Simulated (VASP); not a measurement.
These are PBEsol GGA, VASP's PBE PAW potentials (set 64) (plane waves; VASP) values and carry that method's errors. For the alloy's cell: Settings: 400 eV cut-off, 4×4×7 Γ-centred mesh, tetrahedra with Blöchl corrections, potentials Hg S Cd.

```tsv
end member	E (eV/atom)	V (Å³/atom)	gap (eV)
CdS (zinc blende)	-3.4060	24.72	1.01
HgS (zinc blende)	-2.6392	25.52	0.00
```

An ordered cell with a fraction 0.25 of the second end member relaxes to

```
CELL_PARAMETERS angstrom
      0.00102     5.83986     5.83564
      5.83986     0.00102     5.83564
      2.92044     2.92044     0.00000
ATOMIC_POSITIONS crystal
  Hg 0.99982 0.99982 0.00035
  S  0.12643 0.12643 0.24714
  S  0.12571 0.62270 0.25160
  S  0.62270 0.12571 0.25160
  S  0.62498 0.62498 0.25003
  Cd 0.99941 0.50063 0.99996
  Cd 0.50063 0.99941 0.99996
  Cd 0.50032 0.50032 0.99936
```

Unless said otherwise, spin-orbit coupling is left out, though it shifts the bands of the heavy elements here.

Question: Estimate the mixing energy, the deviation from a linear volume and the gap.

Answer: Its energy is -3.2120 eV/atom, so the mixing energy is 2 meV/atom. The volume of 24.88 Å³/atom lies -0.2 % from the linear mean. The cell is gapped, 0.53 eV.
